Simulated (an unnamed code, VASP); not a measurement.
# Ta2O5 in two plane-wave programs

Aim: how closely do two programs agree when they are given the same cell, functional and k mesh? Of the first pair: The structure shown is frame 150 of the unnamed code's trajectory.

Method: plane waves, with VASP 6.6.1 beside it; r2SCAN, in the unnamed code.

### Step 1. Starting point

The cell holds 98 atoms: 70 O and 28 Ta. Cell: a = 11.112 Å, b = 11.112 Å, c = 11.112 Å, α = 90.0°, β = 90.0°, γ = 90.0°. As first built, before any earlier steps moved the atoms or strained the cell (in the runner's words): 98 atoms (70 O, 28 Ta) packed at random in a cube at 7.49 g/cm^3 and pushed apart as soft spheres, cations and anions kept from their own kind; a start for melting by ab initio MD, not an equilibrated structure.

### Step 2. The unnamed code: dynamics, r2SCAN

The unnamed code runs on its default PAW (the set named soft_2) files.

One frame of this run of dynamics is then solved in both programs, so the motion causes no difference.

input.yaml reads:

```yaml
crystal:
  lattice:
    - [11.1116, 0.0, 0.0]
    - [0.0, 11.1116, 0.0]
    - [0.0, 0.0, 11.1116]
  atoms:
    - { symbol: O, position: [0.92191, 0.02477, 0.84308] }
    - { symbol: O, position: [0.36509, 0.90983, 0.3025] }
    - { symbol: O, position: [0.43665, 0.43877, 0.32757] }
    - { symbol: O, position: [0.35832, 0.99116, 0.51248] }
    - { symbol: O, position: [0.84428, 0.61173, 0.52865] }
    - { symbol: O, position: [0.07656, 0.61871, 0.03886] }
    - { symbol: O, position: [0.59569, 0.5925, 0.51835] }
    - { symbol: O, position: [0.14936, 0.07459, 0.38294] }
    - { symbol: O, position: [0.28859, 0.61532, 0.26672] }
    - { symbol: O, position: [0.76382, 0.91903, 0.35481] }
    - { symbol: O, position: [0.8333, 0.91133, 0.5953] }
    - { symbol: O, position: [0.85709, 0.09559, 0.5935] }
    - { symbol: O, position: [0.20644, 0.74359, 0.60251] }
    - { symbol: O, position: [0.50271, 0.22827, 0.62238] }
    - { symbol: O, position: [0.50623, 0.8156, 0.81895] }
    - { symbol: O, position: [0.70132, 0.99486, 0.96966] }
    - { symbol: O, position: [0.70273, 0.40177, 0.5964] }
    - { symbol: O, position: [0.77443, 0.25742, 0.75879] }
    - { symbol: O, position: [0.4462, 0.50782, 0.73192] }
    - { symbol: O, position: [0.29402, 0.22744, 0.62979] }
    - { symbol: O, position: [0.15371, 0.4637, 0.18784] }
    - { symbol: O, position: [0.32133, 0.4078, 0.86534] }
    - { symbol: O, position: [0.35093, 0.66325, 0.04582] }
    - { symbol: O, position: [0.86507, 0.14245, 0.99267] }
    - { symbol: O, position: [0.25614, 0.60415, 0.83232] }
    - { symbol: O, position: [0.10907, 0.97165, 0.649] }
    - { symbol: O, position: [0.34306, 0.19803, 0.11995] }
    - { symbol: O, position: [0.96665, 0.82261, 0.9539] }
    - { symbol: O, position: [0.5601, 0.27946, 0.98873] }
    - { symbol: O, position: [0.72201, 0.18586, 0.45965] }
[... 62 atom lines left out ...]
    - { symbol: Ta, position: [0.04434, 0.60561, 0.25698] }
    - { symbol: Ta, position: [0.74637, 0.51363, 0.45468] }
    - { symbol: Ta, position: [0.73324, 0.47266, 0.1449] }
    - { symbol: Ta, position: [0.22414, 0.54358, 0.98697] }
    - { symbol: Ta, position: [0.01451, 0.13508, 0.92937] }
    - { symbol: Ta, position: [0.40239, 0.92405, 0.92441] }
kpoints:
  mp_grid: { grid: [1, 1, 1] }
hamiltonian:
  xc: r2scan
scf:
  occupations: { method: fermi_dirac, width: 0.22 }
output:
  forces: true
  stress: true
md:
  timestep: 1.5
  n_steps: 350
  ensemble: nvt_nose_hoover
  temperature: 2550
  initial_velocities: maxwell_boltzmann
  seed: 5641
```

Launch:

```
dft run input.yaml --threads 32 --pin off --max-ram 143360MiB --backend cuda --events-out ev --progress --plain --runs-dir out
```

Numbers of over 12 decimals in the logs are rounded to 6 here.

What it wrote:

```text
Warning: md: disabling space-group detection — thermal motion breaks the input geometry's symmetry, so no spatial operation reduces the k-mesh or symmetrises the density; time reversal is kept, so that k and −k are solved as one point where they differ and the mesh holds both, and exact exchange and, on two spinor components, a DFT+U term hold to it where the run has them: on two components no moment then forms, and  [...]
Warning: output.stress: scf.convergence.dr2_threshold = 9.8e-8 eV (the default of an md: trajectory) is looser than the 9.8e-9 eV advised for a printed stress (1e-10 eV for each atom of the cell: 98). What an SCF threshold leaves in a stress goes as its square root, and in the free energy as the threshold itself, and one threshold admits the most on a small cell: [figures from the program's tests cut] Set scf.convergence.dr2_threshold to 9.8e-9 eV or tighter [...]
band count auto-derived: 511 (N_el = 784.0; filled up to band 392; 490 by the electrons, moments and atoms)
Engine: dft, aarch64-unknown-linux-gnu
Pseudopotentials: kind: paw
Pseudopotential: O, paw, valence charge 6, recommended cutoff 500 eV (meta_gga), O.paw
Pseudopotential: Ta, paw, valence charge 13, recommended cutoff 500 eV (meta_gga), Ta.paw
Functional definition: r2SCAN
  parameter k0 = 0.174
  parameter k1 = 0.065
  parameter a1 = 4.9479
  exchange = r2scan_x(k0 = k0, k1 = k1, a1 = a1)
  correlation = r2scan_c
[...]
Crystal: 98 atoms, lattice volume = 1371.923 Å³
Basis set: ecut = 500 eV, 34889 PW (Γ), exchange–correlation on 360×360×360 points (64 copies of the dense FFT grid, shifted against one another)
Bands: 511, of which v1, the nominal top of the filled ones, is band 392 counted from 1 (391 counted from 0)
Symmetry: 1 space group operations
k-points: 1
Non-local potential: O, projectors of the file, l = 0: 2, l = 1: 2, l = 2: 1
Non-local potential: Ta, projectors of the file, l = 0: 3, l = 1: 2, l = 2: 2, l = 3: 1
PAW form: soft (Blöchl's): semilocal exchange-correlation on the pseudo side does not see the compensation charge
PAW frozen core: O, regenerated for the run's functional (the file was generated under x = pbe(κ = 0.804, μ = 0.219515), c = pbe(β = 0.066725))
PAW frozen core: Ta, regenerated for the run's functional (the file was generated under x = pbe(κ = 0.804, μ = 0.219515), c = pbe(β = 0.066725))
PAW one-centre angular grid: O, 302 points (default); XC on 160 Gauss nodes
PAW one-centre angular grid: Ta, 590 points (default); XC on 160 Gauss nodes
Initial density: superposition of atomic densities (neutral atoms: chi_scale 0, normalization atom), corrected by the library's trained network
Initial wavefunctions: pseudopotential atomic-orbital guess
[...]
Functional: x = r2scan, c = r2scan; τ floored in thin density (d = 2e-4 eV/Å³)
SCF iter   1: F=—  HF=-318278.762257 eV  |F-HF|=—  |Δ(HF+E_count)|=         —  Δρ=1.63e-2  dr2=5.90e0  dr2_τ=7.18e0  ethr=1.77e-3  ⟨swp⟩=5.0  Hψ=1978  notcnv=0
preconditioner: auto → LDOS  [insulator: Δε(μ)=0.840 eV  Ē_g=11.945 eV  σ=0.220 eV  W_gap=0.74  n_scr=364 (ndim 8)  ℏωp=23.7 eV  f_vac=0.123  D(μ)=3.78/eV (n_scr^D=6)  ε∞_Penn≈4.9  β→1.0]
SCF iter   2: F=—  HF=-318285.566353 eV  |F-HF|=—  |Δ(HF+E_count)|=    6.80e0  Δρ=4.47e-2  dr2=4.24e1  dr2_τ=2.87e0  ethr=7.53e-4  ⟨swp⟩=2.0  Hψ=1070  notcnv=0  recentre
[...]
SCF 1 converged in 16 iterations: F = -318279.571366 eV  dr2 = 8.62e-8
[...]
md step    24: t =    36.00 fs  T =  3254.0 K  F+E_penalty+E_count = -318289.52285469 eV  E_kin = 40.799527 eV  conserved = -318247.62251346 eV  P_inst = 2.2365 GPa  (6 SCF iters)
[... from here on, the SCF cycles and remarks between the steps are left out ...]
md step    60: t =    90.00 fs  T =  3154.7 K  F+E_penalty+E_count = -318293.34922783 eV  E_kin = 39.554019 eV  conserved = -318247.62434136 eV  P_inst = 0.7317 GPa  (12 SCF iters)
md step    96: t =   144.00 fs  T =  3063.0 K  F+E_penalty+E_count = -318296.56411865 eV  E_kin = 38.404673 eV  conserved = -318247.66807450 eV  P_inst = 4.4074 GPa  (6 SCF iters)
md step   132: t =   198.00 fs  T =  2758.3 K  F+E_penalty+E_count = -318296.78268971 eV  E_kin = 34.584785 eV  conserved = -318247.64984640 eV  P_inst = 1.8255 GPa  (7 SCF iters)
md step   168: t =   252.00 fs  T =  2863.2 K  F+E_penalty+E_count = -318301.68677300 eV  E_kin = 35.899954 eV  conserved = -318247.68318364 eV  P_inst = 4.8802 GPa  (7 SCF iters)
md step   204: t =   306.00 fs  T =  2621.0 K  F+E_penalty+E_count = -318302.30000856 eV  E_kin = 32.863045 eV  conserved = -318247.67881006 eV  P_inst = 6.5362 GPa  (7 SCF iters)
md step   240: t =   360.00 fs  T =  2497.3 K  F+E_penalty+E_count = -318304.24127360 eV  E_kin = 31.311876 eV  conserved = -318247.67583274 eV  P_inst = 4.0406 GPa  (11 SCF iters)
md step   276: t =   414.00 fs  T =  2609.3 K  F+E_penalty+E_count = -318309.17980049 eV  E_kin = 32.715823 eV  conserved = -318247.69469327 eV  P_inst = 3.5804 GPa  (6 SCF iters)
md step   308: t =   462.00 fs  T =  2341.9 K  F+E_penalty+E_count = -318308.37285141 eV  E_kin = 29.363227 eV  conserved = -318247.67748019 eV  P_inst = 2.1812 GPa  (6 SCF iters)
md step   312: t =   468.00 fs  T =  2373.4 K  F+E_penalty+E_count = -318309.00544213 eV  E_kin = 29.758373 eV  conserved = -318247.69640131 eV  P_inst = 2.4112 GPa  (6 SCF iters)
md step   316: t =   474.00 fs  T =  2470.6 K  F+E_penalty+E_count = -318310.43853848 eV  E_kin = 30.977547 eV  conserved = -318247.70449601 eV  P_inst = 1.8842 GPa  (6 SCF iters)
md step   320: t =   480.00 fs  T =  2440.5 K  F+E_penalty+E_count = -318310.24352879 eV  E_kin = 30.600063 eV  conserved = -318247.69309457 eV  P_inst = 1.7376 GPa  (11 SCF iters)
md step   324: t =   486.00 fs  T =  2462.6 K  F+E_penalty+E_count = -318310.69484867 eV  E_kin = 30.877195 eV  conserved = -318247.68879362 eV  P_inst = 2.1963 GPa  (6 SCF iters)
md step   328: t =   492.00 fs  T =  2592.6 K  F+E_penalty+E_count = -318312.52475167 eV  E_kin = 32.506994 eV  conserved = -318247.71508907 eV  P_inst = 3.0730 GPa  (6 SCF iters)
md step   332: t =   498.00 fs  T =  2454.9 K  F+E_penalty+E_count = -318310.96007604 eV  E_kin = 30.780594 eV  conserved = -318247.70295859 eV  P_inst = 4.8501 GPa  (7 SCF iters)
md step   336: t =   504.00 fs  T =  2347.2 K  F+E_penalty+E_count = -318309.73661075 eV  E_kin = 29.429833 eV  conserved = -318247.68031481 eV  P_inst = 5.6123 GPa  (6 SCF iters)
md step   340: t =   510.00 fs  T =  2552.3 K  F+E_penalty+E_count = -318312.49275697 eV  E_kin = 32.001522 eV  conserved = -318247.72527076 eV  P_inst = 3.8446 GPa  (11 SCF iters)
md step   344: t =   516.00 fs  T =  2469.8 K  F+E_penalty+E_count = -318311.57023533 eV  E_kin = 30.966296 eV  conserved = -318247.69875380 eV  P_inst = 1.7720 GPa  (7 SCF iters)
md step   348: t =   522.00 fs  T =  2398.2 K  F+E_penalty+E_count = -318310.79312578 eV  E_kin = 30.069541 eV  conserved = -318247.69266922 eV  P_inst = -0.1581 GPa  (5 SCF iters)
md step   349: t =   523.50 fs  T =  2405.6 K  F+E_penalty+E_count = -318310.91703880 eV  E_kin = 30.161710 eV  conserved = -318247.69524839 eV  P_inst = -0.5477 GPa  (6 SCF iters)
md step   350: t =   525.00 fs  T =  2418.2 K  F+E_penalty+E_count = -318311.10753962 eV  E_kin = 30.319797 eV  conserved = -318247.69917448 eV  P_inst = -0.8516 GPa  (11 SCF iters)
SCF converged after 11 iterations
the last check of whether an eigenvalue changes by more than its tolerance under the output density was not made (final_scf_spared)
Free energy (F): -318311.107540 eV
Harris-Foulkes:  -318311.107540 eV  (|F-HF|=2.49e-8)
Internal energy: -318310.437127 eV  (E = F + TS)
E sigma→0 (E₀):  -318310.772333 eV
Entropy (-TS):   -0.670413 eV (-6.841 meV/atom)
Fermi energy:    8.103735 eV
--- Per-component energies (eV) ---
  E_band       = -8389.743942
  E_kinetic    = 22454.957959
  E_local      = -64027.492563  (includes V_loc(G=0)·N_el)
  E_nonlocal   = 3736.116362
  E_hartree    = 24072.411229
  E_xc         = -10804.862335
  E_vxc        = -13536.512052  (∫ρ·V_xc dr)
  E_paw        = -247038.058545  (= ΣΔE_a)
  E_vpaw       = -5952.811449  (= ΣTr[D̂ρ^β])
  E_aug_tail   = 0.072995  (compensation charges beyond the density's cutoff)
  E_vtau       = 791.098952  (kinetic-family band-sum trace: ∫τ·v_τ [+ j·A + Jᵃ·Aᵃ] dr)
  E_ewald      = -46680.170518
  E_core_change = -23.411711  (= ΣΔE_core)
  E_smearing   = -0.670413  (= −TS)
  E_closure    = -0.000000  (closes the sum)
  Σ components = -318311.107540   (vs F -318311.107540, Δ=0.00e0)
--- Forces (eV/Å), atoms counted from 1 ---
[... 98 lines of forces left out ...]
  max |Σ_I F_I| component: 1.41e-4 eV/Å
--- Stress (GPa, compression-positive) ---
       -4.193762      -0.957719       3.450755
       -0.957720      -1.009244      -1.966858
        3.450756      -1.966855      -4.506421
  P = ⅓ Tr σ = -3.2365 GPa (-32.365 kbar)
--- MD trajectory: 350 steps, t = 0.0 → 525.0 fs ---
  final state: T = 2418.2 K   F+E_penalty+E_count = -318311.10753962 eV   E_kin = 30.319797 eV
  conserved energy: peak-to-peak 1.341e-1 eV (1.368e-3 eV/atom) over 525.0 fs
```

Run time: 4.1 min. Hardware: 1 × NVIDIA GB200 with 32 threads of Arm Neoverse V2, shared host; peak memory 1.7 GiB.

### Step 3. VASP: single point, r2SCAN, pair 1

The same cell, functional, mesh and smearing now go to VASP, with its own data sets.

Lines of VASP's logs that name or quote its potential files are left out.

INCAR reads:

```
SYSTEM = Ta2O5
PREC = Accurate
ENCUT = 580
EDIFF = 1E-06
NELM = 120
ISMEAR = -1
SIGMA = 0.22
LREAL = Auto
ALGO = Normal
METAGGA = R2SCAN
LASPH = .TRUE.
NBANDS = 432
LORBIT = 11
LWAVE = .FALSE.
LCHARG = .FALSE.
ISIF = 2
GGA_COMPAT = .FALSE.
EFERMI = MIDGAP
LMIXTAU = .TRUE.
NCORE = 2
```

POSCAR reads:

```
Ta2O5
1.0
   11.1116000000      0.0000000000      0.0000000000
    0.0000000000     11.1116000000      0.0000000000
    0.0000000000      0.0000000000     11.1116000000
O Ta
70 28
Direct
    0.9466683466      0.9949602218      0.8098743655
    0.4569998920      0.0053457648      0.2579286511
    0.3922027431      0.5361964074      0.3557543468
    0.2953670039      0.0097555708      0.5621152669
    0.8544224054      0.5504157817      0.4360308146
    0.0272688002      0.5908240037      0.0641671766
    0.5786745383      0.5943338493      0.4758990604
    0.0786565391      0.0301486735      0.4030922639
    0.2410993916      0.5786745383      0.1694625436
    0.7363476007      0.9371287663      0.3139961842
    0.6777601786      0.7776557831      0.5538356312
    0.8514525361      0.1036754383      0.5814644156
    0.2623384571      0.6264624357      0.5277367796
    0.5301666727      0.2369595738      0.6314122179
    0.5662550848      0.7607365276      0.8077144606
    0.7658663019      0.9429785089      0.0643831671
    0.7524568919      0.3392850715      0.5381763202
    0.7559667375      0.2286799381      0.7403074265
    0.4206414918      0.5876741423      0.6945894381
    0.3154361208      0.2048309874      0.6806400518
    0.1681126030      0.3813132222      0.2089708053
    0.3329853486      0.4389106879      0.9766370280
    0.1754922783      0.6081032435      0.9402426293
    0.8393030707      0.1683825912      0.9664674754
    0.1913315814      0.7754058821      0.7515569315
    0.0350984557      0.9023002988      0.6171928435
    0.3616940855      0.1705424961      0.1051153749
    0.0017459232      0.7779257713      0.9450484179
    0.5863242017      0.2822275820      0.9759170596
    0.7076388639      0.1303142662      0.4129018323
[... 62 atom lines left out ...]
    0.9881205227      0.6460815724      0.2320097916
    0.7133986105      0.4911083912      0.4765290327
    0.7268080204      0.5343964866      0.1394038662
    0.1737823536      0.4597897693      0.0325245689
    0.9936102811      0.0800064797      0.9314590158
    0.4552899672      0.8746715145      0.8765614313
```

KPOINTS reads:

```
Automatic mesh
0
Gamma
1 1 1
0 0 0
```

The projector-augmented-wave data sets are O and Ta_pv (PBE family, release 64).

Launch:

```
mpirun -np 8 vasp_gam
```

What it wrote:

```text
[banner, memory and clock lines left out]
running    8 mpi-ranks, on    1 nodes
[...]
|                                                                             |
|               ----> ADVICE to this user running VASP <----                  |
|                                                                             |
|     You enforced a specific xc type in the INCAR file but a different       |
|     [... a line on the potential file left out ...]
|     I HOPE YOU KNOW WHAT YOU ARE DOING!                                     |
|                                                                             |

 LDA part: xc-table for (None), standard interpolation
 POSCAR, INCAR and KPOINTS ok, starting setup
[...]
entering main loop
       N       E                     dE             d eps       ncg     rms          rms(c)
DAV:   1     0.853608256179E+04    0.85361E+04   -0.49701E+05   864   0.199E+03
DAV:   3    -0.243042885019E+04   -0.10734E+04   -0.10644E+04   960   0.180E+02
DAV:   4    -0.246190873359E+04   -0.31480E+02   -0.31291E+02  1008   0.321E+01
DAV:   5    -0.246280279129E+04   -0.89406E+00   -0.89203E+00  1032   0.495E+00    0.198E+02
[...]
DAV:  22    -0.201586523546E+04   -0.35004E-05   -0.68896E-06   824   0.686E-03    0.229E-03
DAV:  23    -0.201586523658E+04   -0.11144E-05   -0.19344E-06   640   0.381E-03    0.117E-03
DAV:  24    -0.201586523694E+04   -0.36642E-06   -0.19079E-06   552   0.332E-03
   1 F= -.20158652E+04 E0= -.20157422E+04  d E =-.246118E+00
```

From OUTCAR (step 3):

```text
  FREE ENERGIE OF THE ION-ELECTRON SYSTEM (eV)
  ---------------------------------------------------
  free  energy   TOTEN  =     -2015.8652369435 eV

  energy  without entropy=    -2015.6191191529  energy(sigma->0) =    -2015.74217805

[... 1 further part left out ...]
```

The PAW data sets were made with PBE, which is usual practice but a small mismatch for other functionals.

### Step 4. Differences

Known differences besides the potentials themselves: VASP keeps PBE cores, the unnamed code makes them for the functional; the data sets hold 784 valence electrons in the unnamed code (on its default PAW (the set named soft_2) files) and 728 in VASP; the cutoff is 500 eV in the unnamed code and 580 eV in VASP (PREC = Accurate, projectors in real space). Total energies have different zeros and are not compared.

Forces on 8 of the 98 atoms, those with the largest forces and the largest differences (eV/Å; atoms numbered as in POSCAR):

```csv
atom,"unnamed code x, y, z","VASP x, y, z"
O2,"10.475, -2.162, -0.457","11.662, -2.751, -0.365"
O45,"3.807, 1.668, 1.482","4.502, 1.958, 1.873"
Ta81,"8.693, -0.069, 1.548","8.964, -0.139, 1.366"
Ta82,"-6.705, 6.273, -0.629","-7.803, 6.916, -0.799"
Ta90,"8.090, -5.609, -3.152","8.087, -5.465, -3.295"
Ta93,"5.118, -6.525, 1.767","5.228, -6.657, 1.688"
Ta95,"-4.818, 0.313, 6.211","-4.873, 0.318, 6.387"
Ta98,"0.998, -5.218, 5.437","0.928, -5.415, 5.522"
```

The forces differ by 197 meV/Å r.m.s., which is 7.8 % of the r.m.s. force of 2.534 eV/Å (both taken over all components).

### Step 5. The unnamed code: dynamics, r2SCAN

One frame of this run of dynamics is then solved in both programs, so the motion causes no difference.

The structure compared here is frame 250 of the unnamed code's trajectory.

This is the run of step 2 again, met here at its other cell.

(Continued in part 2 of 2.)

[Lines on the potential files, build, host, timing and source positions are cut from VASP's logs without a mark.]

[Logs are printed without paths, hosts, clocks, repeated set-up lines and the standing remarks that a program may print on its own settings, such as how far it seeks lower states.]

[Hosts, paths, dates, database ids (printed as entryN), source tags and the programs' standing remarks are cut or masked in the printed files.]

[VASP runs that did not converge can be left out without a line of their own.]
